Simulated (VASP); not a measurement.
OSZICAR of a VASP run on In₃₂ZnP₃₂:

File OSZICAR:
```
       N       E                     dE             d eps       ncg     rms          rms(c)
DAV:   1    -0.318449028404E+03   -0.31845E+03   -0.15708E+01   716   0.101E+01    0.124E+01
DAV:   2    -0.318619327341E+03   -0.17030E+00   -0.12062E+00   770   0.422E+00    0.846E+00
DAV:   3    -0.318590381768E+03    0.28946E-01   -0.78801E-02   841   0.665E-01    0.511E+00
DAV:   4    -0.318574056259E+03    0.16326E-01   -0.13526E-02   792   0.263E-01    0.288E+00
DAV:   5    -0.318568047840E+03    0.60084E-02   -0.41793E-03   752   0.989E-02    0.155E+00
DAV:   6    -0.318565845306E+03    0.22025E-02   -0.99526E-04   777   0.498E-02    0.822E-01
DAV:   7    -0.318565026212E+03    0.81909E-03   -0.30567E-04   760   0.290E-02    0.430E-01
DAV:   8    -0.318564738292E+03    0.28792E-03   -0.11616E-04   729   0.184E-02    0.220E-01
DAV:   9    -0.318564642252E+03    0.96040E-04   -0.40112E-05   554   0.112E-02    0.113E-01
DAV:  10    -0.318564612770E+03    0.29481E-04   -0.19039E-05   481   0.826E-03    0.536E-02
DAV:  11    -0.318564605301E+03    0.74691E-05   -0.80665E-06   433   0.520E-03
   1 F= -.31856461E+03 E0= -.31856461E+03  d E =-.228738E-13  mag=     1.0000
```

Question: Which electronic solver shows in the log?

Answer: It is blocked Davidson (ALGO = Normal, or the opening steps of other solvers). The INCAR had ALGO = Normal.

Question: How was spin treated?

Answer: Collinear spin (ISPIN = 2): the summary line carries one mag value, 1.00 μB in the cell.

Question: Can the final energy be trusted as converged?

Answer: Self-consistency was reached. It stopped with EDIFF = 1E-5, NELM = 50 (HSE06 screened hybrid, plane waves, VASP's PBE PAW potentials (set 64)). This is a single-point run: the atoms were held fixed, so it doesn't show whether the geometry is relaxed at this level. The cell is charged, with a uniform compensating background. The supercell is sampled at Γ alone, which is coarse: total energies, pressure and levels can be off, energies of defects by several tenths of an eV.

The cell is a supercell with a defect, built from InP (zinc blende): Zn_i, charge +1. The cell's shape comes from a PBE relaxation. The total moment is imposed (NUPDOWN = 1): with 267 electrons, an odd number, 1 μB is the smallest moment possible.
